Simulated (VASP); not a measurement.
All values below come from HSE06 screened hybrid, VASP's PBE PAW potentials (set 64) (plane waves; VASP 6.6.1).

A VASP calculation is set up with these files.

INCAR:
```
SYSTEM = Ga31As31
PREC = Normal
ENCUT = 400
EDIFF = 1E-5
NELM = 50
ALGO = Normal
LREAL = Auto
LASPH = .TRUE.
ISMEAR = 0
SIGMA = 0.05
GGA = PE
LMAXMIX = 4
LWAVE = .FALSE.
LCHARG = .FALSE.
NELMIN = 4
ISYM = 0
NELECT = 247.0
ISPIN = 2
NUPDOWN = 3
MAGMOM = 62*0.0484
LORBIT = 10
HFSCREEN = 0.2
AEXX = 0.25
LHFCALC = .TRUE.
PRECFOCK = Fast
ISIF = 0
```

### POSCAR
```
Ga31As31
1.0
 11.5222104212   0.0000000000   0.0000000000
  0.0000000000  11.5222104212   0.0000000000
  0.0000000000   0.0000000000  11.5222104212
Ga As
31 31
Cartesian
  5.7621143707   0.0114470211   0.0132346137
  8.6440261809   2.8790871207  11.5003397633
  8.6427055835  11.4977528012   2.8808066355
  0.0020541900  11.5187591205  11.5199803400
  2.8938006435   2.8929906701   0.0144892706
  5.7453173638   5.7767576991  11.5105744462
  8.6276941816   8.6273089261   0.0160993509
  2.8948353634   0.0160675070   2.8955579995
  5.8094881831   2.9100124201   2.9096214980
  8.6105335187   5.7117044271   2.9105929171
  5.7456198599  11.5103376579   5.7776469902
  8.6121789826   2.9094231616   5.7127306804
  8.6277249205   0.0153554298   8.6271108455
 11.5089933823   5.7587114795   0.0130158184
  2.8886086272   8.6319313673  11.5193997658
  0.0263617666   2.8802012067   2.8817832672
  2.9186301347   5.8142993328   2.9392534857
  5.7084140571   8.6022199801   2.9399903345
 11.5096956841   0.0120012279   5.7597090816
  2.9184466274   2.9399023175   5.8144647929
  8.5833693673   8.6055773379   5.8122927721
  2.8884541328  11.5183111036   8.6320238861
  5.7092306419   2.9387767842   8.6040434724
  8.5815705267   5.8124539932   8.6068426413
 11.5048070994   8.6256527996   2.8957461987
  0.0123794594   5.7761015196   5.7775790990
  2.9154075614   8.6069542247   5.7118893735
 11.5056901455   2.8950592203   8.6268196677
  2.9169402897   5.7124688566   8.6077892624
  5.8089203271   8.6059710795   8.6058741892
  0.0050164950   8.6321440028   8.6328167801
  7.2253028838   1.4487327732   1.4496137499
 10.0739002919   4.2968330268   1.4510477466
 10.0735232875   1.4489650529   4.2984699111
  1.4530679346   1.4367604695   1.4374773100
  4.3512308028   4.3437217668   1.4736574448
  7.1784423950   7.1701283840   1.4739906210
 10.0848855558  10.0683227286   1.4379116605
  4.3519843877   1.4750563621   4.3446273411
 10.0466702806   7.1690699698   4.3437576930
  7.1789353567   1.4740486400   7.1708598646
 10.0462879875   4.3438953858   7.1710010900
 10.0851828231   1.4370149226  10.0688284061
  1.4426375688   7.2035170248   1.4468286427
  4.3174580795  10.0778753082   1.4472742319
  1.4567964378   4.3241477286   4.3244248055
  4.4243495841   7.0960106846   4.4405009774
  7.1977168961  10.0671975732   4.3238909527
  1.4432964100   1.4469120784   7.2031458679
  4.4253763813   4.4384601785   7.0991724149
  7.0864082462   7.0982672485   7.0980553458
 10.0761433851  10.0783849482   7.2039094816
  4.3178075297   1.4455477416  10.0784975559
  7.1983676072   4.3230595964  10.0690346076
 10.0757149640   7.2038989710  10.0790558013
  1.4360085497  10.0852137487   4.3192236647
  1.4604542084   7.2003425279   7.2008283181
  4.3210985300  10.0635459071   7.2000896142
  1.4362548669   4.3192982388  10.0859337578
  4.3216038238   7.2004856141  10.0639476243
  7.2031162466  10.0855196933  10.0858683946
  1.4457396832  10.0765513509  10.0771458255
```

### KPOINTS
```
Automatic mesh
0
Gamma
1 1 1
0 0 0
```

POTCAR, in this order: Ga As (PBE.64 set). Program: vasp_gam. Read from the step before: WAVECAR.

The cell is charged, with a uniform compensating background. Its total moment is held at 3 μB by NUPDOWN, a high-spin state that need not be the ground state. The supercell is sampled at Γ alone, which is coarse: total energies, pressure and levels can be off, energies of defects by several tenths of an eV.

Q: Estimate the energy per atom (σ→0).

A: 
energy per atom (σ→0): -4.838 eV/atom

### OSZICAR
```
...
DAV:   5    -0.299977752189E+03    0.62765E-02   -0.80586E-03   720   0.147E-01    0.164E+00
DAV:   6    -0.299975286994E+03    0.24652E-02   -0.12877E-03   702   0.639E-02    0.929E-01
DAV:   7    -0.299974418864E+03    0.86813E-03   -0.53026E-04   686   0.417E-02    0.511E-01
DAV:   8    -0.299974165657E+03    0.25321E-03   -0.21514E-04   686   0.260E-02    0.276E-01
DAV:   9    -0.299974100349E+03    0.65308E-04   -0.68624E-05   675   0.149E-02    0.149E-01
DAV:  10    -0.299974088923E+03    0.11426E-04   -0.26111E-05   414   0.918E-03    0.817E-02
DAV:  11    -0.299974091149E+03   -0.22258E-05   -0.12434E-05   379   0.636E-03
   1 F= -.29997409E+03 E0= -.29997409E+03  d E =-.365397E-11  mag=     3.0000
```

The cell is a supercell with a defect, built from GaAs (zinc blende): vac_Ga-vac_As, charge +1. The cell's shape comes from a PBE relaxation.
